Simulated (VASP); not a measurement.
```yaml
crystal:
  lattice:
    - [0.00000, 2.05305, 2.05305]
    - [2.05305, 0.00000, 2.05305]
    - [2.05305, 2.05305, 0.00000]
  atoms:
    - { symbol: V, position: [0.00000, 0.00000, 0.00000] }
    - { symbol: N, position: [0.50000, 0.50000, 0.50000] }
```

These are r2SCAN meta-GGA, VASP's PBE PAW potentials (set 64) (plane waves; VASP) values and carry that method's errors. Run with 520 eV cut-off, 17×17×17 Γ-centred mesh, tetrahedra with Blöchl corrections, potentials V_sv N.

Task: Tabulate the total density of states (states/eV per cell) against energy (eV; zero at the valence-band maximum or, without a gap, the Fermi level).

Result: 
```
E (eV) | DOS (states/eV)
    -9.92 |  0.00
    -9.58 |  0.00
    -9.23 |  0.08
    -8.89 | # 0.26
    -8.54 | ## 0.43
    -8.20 | #### 0.79
    -7.86 | ##### 1.11
    -7.51 | ####### 1.38
    -7.17 | ##### 1.01
    -6.82 | ## 0.34
    -6.48 | ############## 2.79
    -6.13 | ############## 2.89
    -5.79 | ########## 1.95
    -5.44 | ####### 1.42
    -5.10 | ##### 1.08
    -4.75 | #### 0.87
    -4.41 | ### 0.69
    -4.07 | ## 0.34
    -3.72 | # 0.16
    -3.38 | # 0.13
    -3.15 | # 0.13
    -2.80 | # 0.16
    -2.46 | # 0.22
    -2.11 | ## 0.32
    -1.77 | ## 0.46
    -1.42 | ### 0.66
    -1.08 | #### 0.78
    -0.73 | ##### 0.93
    -0.39 | ###### 1.17
    -0.05 | ######## 1.66
     0.30 | ######## 1.67
     0.64 | ################# 3.39
     0.99 | ########### 2.15
     1.33 | ############################## 6.12
     1.68 | ### 0.61
     2.02 | #### 0.78
     2.37 | ##### 0.99
     2.71 | ##### 1.08
     3.06 | ####### 1.35
     3.40 | ####### 1.34
```
Within 2 eV below the Fermi level the largest weight inside VASP's projection spheres is V d.

The structure comes from a computed database's VN entry (Fm-3m); how it stands against other phases isn't given here. It was relaxed first. The run is not spin-polarised, so no magnetic state was tried. VASP warned that the highest band is occupied, so more bands are needed.
